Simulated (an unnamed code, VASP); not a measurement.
# SnS2 in two plane-wave programs, part 2 of 3

Aim: how closely do two programs agree when they are given the same cell, functional and k mesh? The cell is taken from a series of runs on this material, whose earlier steps may have relaxed, scaled, displaced or heated it; both programs get it as it stands.

VASP 6.6.1 and the unnamed code.

So far: Starting point; the unnamed code: zone-centre phonons, PBE, pair 1; VASP: zone-centre phonons, PBE, pair 1.

## Step 3: VASP: zone-centre phonons, PBE, pair 1 (continued)

Level of this step: PBE; plane waves and PAW (Sn_d, S) (VASP).

Numbers of over 12 decimals in the logs are rounded to 6 here.

From OUTCAR (step 3):

```text
ion  position               nearest neighbor table
   1  0.000  0.000  0.339-   3 2.59   2 2.59   3 2.62   2 2.62   3 2.62   2 2.62
   2  0.333  0.666  0.389-   1 2.59   1 2.62   1 2.62
   3  0.667  0.334  0.289-   1 2.59   1 2.62   1 2.62

  LATTYP: Found a base centered orthorhombic cell.
 ALAT       =     3.7755052427
 B/A-ratio  =     1.6980890270
 C/A-ratio  =     7.8145832421

 Subroutine GETGRP returns: Found  4 space group operations
 (whereof  2 operations were pure point group operations)

The static configuration has the point symmetry C_1h.
 The point group associated with its full space group is C_2h.

 Found     25 irreducible k-points:

   k-points           NKPTS =     25   k-points in BZ     NKDIM =     25   number of bands    NBANDS=     19

   dimension x,y,z NGX =    28 NGY =   28 NGZ =  216
   dimension x,y,z NGXF=    56 NGYF=   56 NGZF=  432

   ENCUT  =  500.0 eV  36.75 Ry    6.06 a.u.   6.88  6.78 53.79*2*pi/ulx,y,z

   NELECT =      26.0000    total number of electrons

 k-points in reciprocal lattice and weights: Automatic mesh
   0.00000000  0.00000000  0.00000000       0.012
   0.11111111  0.00000000  0.00000000       0.049
   0.22222222 -0.00000000  0.00000000       0.049
   0.33333333  0.00000000  0.00000000       0.049
   0.44444444 -0.00000000  0.00000000       0.049
   0.00000000  0.11111111  0.00000000       0.025
   0.11111111  0.11111111  0.00000000       0.049
   0.22222222  0.11111111  0.00000000       0.049
   0.33333333  0.11111111  0.00000000       0.049
[...]
0.00000000  0.44444444  0.00000000       0.025
   0.11111111  0.44444444  0.00000000       0.025

 average (electrostatic) potential at core
       1-111.0171       2 -94.9034       3 -94.9034

  Total       -1.0176142     -0.3085821     -0.0389271     -0.0000000     -0.0019813     -0.0000000
  in kB       -4.5659614     -1.3845854     -0.1746633     -0.0000000     -0.0088899     -0.0000000
  external PRESSURE =      -2.0417367 kB  Pullay stress =       0.0000000 kB

  energy-cutoff  :      500.00
  volume of cell :      357.08
      direct lattice vectors                 reciprocal lattice vectors
     3.775505243  0.000000000  0.000000000     0.264865213  0.155978402  0.000000000
    -1.887752621  3.205572012  0.000000000     0.000000000  0.311956804  0.000000000
     0.000000000  0.000000000 29.504000000     0.000000000  0.000000000  0.033893709

 POSITION                                       TOTAL-FORCE (eV/Angst)
 -----------------------------------------------------------------------------------
      0.00000      0.00000     10.00000         0.000000      0.000000      0.000000
      0.00000      2.13647     11.46567        -0.000000     -0.000579     -0.005082
      1.88775      1.06911      8.53433         0.000000      0.000579      0.005082
 -----------------------------------------------------------------------------------
    total drift:                                0.000000     -0.000001      0.000049

 Eigenvectors and eigenvalues of the dynamical matrix
 ----------------------------------------------------

   1 f  =   10.102690 THz    63.477071 2PiTHz  336.989450 cm-1    41.781348 meV
             X         Y         Z           dx          dy          dz
      0.000000  0.000000 10.000000    -0.000000   -0.026034   -0.592607
      0.000000  2.136466 11.465671     0.000000    0.024872    0.568728
      1.887753  1.069106  8.534329     0.000000    0.024872    0.568728

   2 f  =    8.661850 THz    54.424010 2PiTHz  288.928222 cm-1    35.822518 meV
             X         Y         Z           dx          dy          dz
      0.000000  0.000000 10.000000     0.000000   -0.000000    0.000000
      0.000000  2.136466 11.465671     0.000000    0.016169    0.706922
      1.887753  1.069106  8.534329    -0.000000   -0.016169   -0.706922

   3 f  =    5.814202 THz    36.531711 2PiTHz  193.940914 cm-1    24.045598 meV
             X         Y         Z           dx          dy          dz
      0.000000  0.000000 10.000000     0.000000    0.592170   -0.026038
      0.000000  2.136466 11.465671    -0.000000   -0.568955    0.024870
      1.887753  1.069106  8.534329    -0.000000   -0.568955    0.024870

   4 f  =    5.597951 THz    35.172963 2PiTHz  186.727542 cm-1    23.151254 meV
             X         Y         Z           dx          dy          dz
      0.000000  0.000000 10.000000     0.000000   -0.000000    0.000000
      0.000000  2.136466 11.465671     0.000000    0.706922   -0.016169
      1.887753  1.069106  8.534329    -0.000000   -0.706922    0.016169

   5 f  =    5.493390 THz    34.515988 2PiTHz  183.239770 cm-1    22.718826 meV
             X         Y         Z           dx          dy          dz
      0.000000  0.000000 10.000000     0.000000    0.000000    0.000000
      0.000000  2.136466 11.465671     0.707107   -0.000000    0.000000
      1.887753  1.069106  8.534329    -0.707107    0.000000   -0.000000

   6 f  =    5.426723 THz    34.097107 2PiTHz  181.016001 cm-1    22.443114 meV
             X         Y         Z           dx          dy          dz
      0.000000  0.000000 10.000000    -0.591257    0.000000   -0.000000
      0.000000  2.136466 11.465671     0.570270   -0.000000    0.000000
      1.887753  1.069106  8.534329     0.570270   -0.000000    0.000000

   7 f/i=    0.003651 THz     0.022942 2PiTHz    0.121793 cm-1     0.015100 meV
             X         Y         Z           dx          dy          dz
      0.000000  0.000000 10.000000    -0.000000   -0.800236    0.090965
      0.000000  2.136466 11.465671    -0.000000   -0.416458    0.047289
      1.887753  1.069106  8.534329    -0.000000   -0.416458    0.047289

   8 f/i=    0.006630 THz     0.041657 2PiTHz    0.221149 cm-1     0.027419 meV
             X         Y         Z           dx          dy          dz
      0.000000  0.000000 10.000000     0.806483   -0.000000   -0.000000
      0.000000  2.136466 11.465671     0.418082   -0.000000   -0.000000
      1.887753  1.069106  8.534329     0.418082   -0.000000   -0.000000

   9 f/i=    0.011791 THz     0.074088 2PiTHz    0.393320 cm-1     0.048765 meV
             X         Y         Z           dx          dy          dz
      0.000000  0.000000 10.000000     0.000000    0.090989    0.799915
      0.000000  2.136466 11.465671     0.000000    0.047265    0.416766
      1.887753  1.069106  8.534329     0.000000    0.047265    0.416766

 ELASTIC MODULI CONTR FROM IONIC RELAXATION (kBar)
 Direction    XX          YY          ZZ          XY          YZ          ZX
 --------------------------------------------------------------------------------
 XX         -37.7737    -37.5984    -84.0043     -0.0000     -5.5651     -0.0000
 YY         -37.5984    -37.5456    -84.0686     -0.0000     -2.9229     -0.0000
 ZZ         -84.0043    -84.0686   -188.5111     -0.0000     -2.6090     -0.0000
 XY          -0.0000     -0.0000     -0.0000     -1.8057     -0.0000    -12.4253
 YZ          -5.5651     -2.9229     -2.6090     -0.0000    -57.0781     -0.0000
 ZX          -0.0000     -0.0000     -0.0000    -12.4253     -0.0000    -85.5028
 --------------------------------------------------------------------------------
```

The gap is read on the k-mesh alone, so it is an upper bound where the band edges lie off the mesh. Energies printed during the response cycles are not total energies of the cell.

## Step 4: Differences

Known differences besides the potentials themselves: fixed occupations in the unnamed code, narrow Gaussian smearing in VASP; the unnamed code cuts the interaction across the vacuum, VASP repeats the sheet without a dipole correction; the cutoff is 420 eV in the unnamed code and 500 eV in VASP. Total energies have different zeros and are not compared.

Both answers:

| quantity | unnamed code | VASP | difference |
| --- | --- | --- | --- |
| optical mode 1 (cm⁻¹) | 182.7 | 181.0 | +0.94 % |
| optical mode 2 (cm⁻¹) | 184.6 | 183.2 | +0.73 % |
| optical mode 3 (cm⁻¹) | 188.1 | 186.7 | +0.73 % |
| optical mode 4 (cm⁻¹) | 195.5 | 193.9 | +0.80 % |
| optical mode 5 (cm⁻¹) | 288.9 | 288.9 | +0.01 % |
| optical mode 6 (cm⁻¹) | 336.4 | 337.0 | -0.19 % |

Modes are paired by rising frequency, not by their patterns, so a pair may set unlike modes beside each other; they are those without the splitting of longitudinal modes. Where the cell holds vacuum, a pressure given here is an average over it and none of the material.

## Step 5: VASP: zone-centre phonons, PBE, pair 2

Second derivatives magnify differences that forces hide, and they need a tight electronic threshold.

INCAR reads:

```
SYSTEM = SnS2
PREC = Accurate
ENCUT = 500
EDIFF = 1E-08
NELM = 120
ISMEAR = 0
SIGMA = 0.01
LREAL = .FALSE.
ALGO = Normal
GGA = PE
NBANDS = 19
LORBIT = 11
LWAVE = .FALSE.
LCHARG = .FALSE.
ISIF = 2
IBRION = 8
LASPH = .TRUE.
GGA_COMPAT = .FALSE.
EFERMI = MIDGAP
NELMDL = -8
KPAR = 2
```

POSCAR reads:

```
SnS2
1.0
    3.7014757281      0.0000000000      0.0000000000
   -1.8507378641      3.2696834522      0.0000000000
    0.0000000000      0.0000000000     29.5040000000
Sn S
1 2
Direct
    0.0000000000      0.0000000000      0.3389370933
    0.3334865252      0.6669730504      0.3886140064
    0.6665134748      0.3330269496      0.2892601802
```

KPOINTS reads:

```
Automatic mesh
0
Gamma
9 9 1
0 0 0
```

PAW data sets: Sn_d and S (PBE family, release 64).

The run is started by

```sh
mpirun -np 2 vasp_std
```

Output:

```text
[... set-up lines as in an earlier step ...]
 entering main loop
       N       E                     dE             d eps       ncg     rms          rms(c)
DAV:   1     0.180506406705E+03    0.18051E+03   -0.10285E+04  1142   0.992E+02
DAV:   2     0.104070449383E+02   -0.17010E+03   -0.16597E+03  1251   0.221E+02
DAV:   3    -0.130908926450E+02   -0.23498E+02   -0.23426E+02  1232   0.918E+01
DAV:   4    -0.137216886345E+02   -0.63080E+00   -0.62993E+00  1383   0.187E+01
[...]
DAV:  28    -0.132027014035E+02   -0.35002E-07   -0.27349E-11  1044   0.541E-05    0.108E-05
DAV:  29    -0.132027014146E+02   -0.11043E-07    0.20247E-10   979   0.402E-05    0.737E-06
DAV:  30    -0.132027014162E+02   -0.16139E-08    0.26895E-10   922   0.167E-05
   1 F= -.13202701E+02 E0= -.13202701E+02  d E =0.000000E+00
 Linear response reoptimize wavefunctions to high precision
DAV:   1    -0.132027014170E+02   -0.81354E-09    0.27062E-10   892   0.104E-05
DAV:   2    -0.132027014171E+02   -0.81855E-10    0.27397E-10   691   0.482E-06
 Linear response DOF=           6
 Linear response progress:
[...]
RMM:  13    -0.102336457692E+00   -0.18666E-07   -0.51079E-08  2111   0.247E-05    0.182E-06
RMM:  14    -0.102336468920E+00   -0.11229E-07    0.44840E-08  1869   0.282E-05    0.243E-06
RMM:  15    -0.102336461198E+00    0.77221E-08    0.52645E-08  1908   0.216E-05    0.128E-06
 first order change of Fermi-energy  -0.10372E-01
 force on displaced ion       2 direction 2 :   0.000  -3.245   0.192
 Linear response progress:
  Degree of freedom:   6/  6
       N       E                     dE             d eps       ncg     rms          rms(c)
RMM:   1    -0.142021063069E+00   -0.14202E+00    0.27009E-03  2212   0.192E+00
RMM:   2    -0.138999316636E+00    0.30217E-02   -0.32160E-03  1817   0.339E-01    0.172E-01
RMM:   3    -0.138821186039E+00    0.17813E-03   -0.36602E-04  1871   0.113E-01    0.707E-02
RMM:   4    -0.138814187816E+00    0.69982E-05   -0.91654E-05  1927   0.537E-02    0.341E-02
[...]
RMM:  17    -0.138816699117E+00   -0.18972E-07   -0.31201E-08  1846   0.457E-05    0.344E-06
RMM:  18    -0.138816710025E+00   -0.10909E-07    0.11278E-07  1917   0.305E-05    0.181E-06
RMM:  19    -0.138816705281E+00    0.47441E-08    0.41536E-08  1876   0.244E-05    0.843E-07
 first order change of Fermi-energy  -0.65602E-01
 force on displaced ion       2 direction 3 :  -0.000   0.189  -9.257
 Linear response finished
```

OUTCAR, selected parts (step 5):

```text
  Total       -0.2920878     -1.0331717     -0.0387822      0.0000000      0.0033244     -0.0000000
  in kB       -1.3105768     -4.6357668     -0.1740131      0.0000000      0.0149163     -0.0000000
  external PRESSURE =      -2.0401189 kB  Pullay stress =       0.0000000 kB

 POSITION                                       TOTAL-FORCE (eV/Angst)
 -----------------------------------------------------------------------------------
      0.00000      0.00000     10.00000         0.000000     -0.000000      0.000000
     -0.00000      2.18079     11.46567        -0.000000      0.001127     -0.005023
      1.85074      1.08889      8.53433         0.000000     -0.001127      0.005023
 -----------------------------------------------------------------------------------
    total drift:                                0.000000      0.000001      0.000053

[... 1 part as in an earlier step ...]

[... 1 further part left out ...]
```

## Step 6: unnamed code: zone-centre phonons, PBE, pair 2

The same cell, functional and mesh now go to the unnamed code, which takes its cutoff from its data sets.

The cell is taken from a series of runs on this material, whose earlier steps may have relaxed, scaled, displaced or heated it; both programs get it as it stands.

input.yaml reads:

```yaml
crystal:
  lattice:
    - [3.7014757281, 0.0, 0.0]
    - [-1.8507378641, 3.2696834522, 0.0]
    - [0.0, 0.0, 29.504]
  atoms:
    - { symbol: Sn, position: [0.0, 0.0, 0.3389370933] }
    - { symbol: S, position: [0.3334865252, 0.6669730504, 0.3886140064] }
    - { symbol: S, position: [0.6665134748, 0.3330269496, 0.2892601802] }
  periodic: [true, true, false]
kpoints:
  mp_grid: { grid: [9, 9, 1] }
hamiltonian:
  xc: pbe
  pseudopotentials: { kind: paw, paw: { folder: soft_1 } }
scf:
  occupations: { method: fixed }
output:
  eigenvalues: true
phonons:
  method: dfpt
```

The run is started by

```sh
dft run input.yaml --threads 4 --pin off --max-ram 16384MiB --backend cpu --events-out ev --progress --plain --runs-dir out
```

Output:

```text
[...]
Crystal: 3 atoms, lattice volume = 357.077 Å³
Basis set: ecut = 420 eV, 6991 PW (Γ), exchange–correlation on 54×54×400 points (8 copies of the dense FFT grid, shifted against one another)
Bands: 17, of which v1, the nominal top of the filled ones, is band 13 counted from 1 (12 counted from 0)
Symmetry: 4 space group operations
[...]
k-point 2: bands = [... 9 lower, -8.2893, -8.2108, -7.3215, -6.8660, -4.2268, -2.0510, -0.9318, -0.6179]
  k-point 24: bands = [... 9 lower, -9.7324, -8.6305, -7.7359, -7.0494, -4.2679, -1.2360, -0.5300, -0.2860]
[...]
ASR residual: 1.134e-4 → 0.000e0 eV/Å²; symmetrization residual: 6.593e-6 eV/Å²
[...]
ASR residual per site (eV/Å²): 7.37e-5 1.13e-4 1.13e-4
  Γ frequencies (cm⁻¹): 0.00 0.00 0.00 182.64 184.65 188.01 195.61 288.95 336.33
[...]
[key lines of the parts left out:]
SCF converged after 11 iterations
Free energy (F): -7829.545634 eV
Fermi energy:    -6.866047 eV
```

It took 36 s on 4 threads of Arm Neoverse V2, shared host; peak memory 1 GiB.

## Step 7: Comparison

The two programs side by side:

| quantity | unnamed code | VASP | difference |
| --- | --- | --- | --- |
| optical mode 1 (cm⁻¹) | 182.6 | 180.8 | +1.03 % |
| optical mode 2 (cm⁻¹) | 184.7 | 183.4 | +0.66 % |
| optical mode 3 (cm⁻¹) | 188.0 | 186.5 | +0.81 % |
| optical mode 4 (cm⁻¹) | 195.6 | 194.0 | +0.85 % |
| optical mode 5 (cm⁻¹) | 288.9 | 288.9 | +0.00 % |
| optical mode 6 (cm⁻¹) | 336.3 | 337.0 | -0.21 % |

Modes are paired by rising frequency, not by their patterns, so a pair may set unlike modes beside each other; they are those without the splitting of longitudinal modes. Where the cell holds vacuum, a pressure given here is an average over it and none of the material.

(Part 2 of 3 ends here.)

[Lines on the potential files, build, host, timing and source positions are cut from VASP's logs without a mark.]

[Logs are printed without paths, hosts, clocks, repeated set-up lines and the standing remarks that a program may print on its own settings, such as how far it seeks lower states.]

[Hosts, paths, dates, database ids (printed as entryN), source tags and the programs' standing remarks are cut or masked in the printed files.]

[VASP runs that did not converge can be left out without a line of their own.]
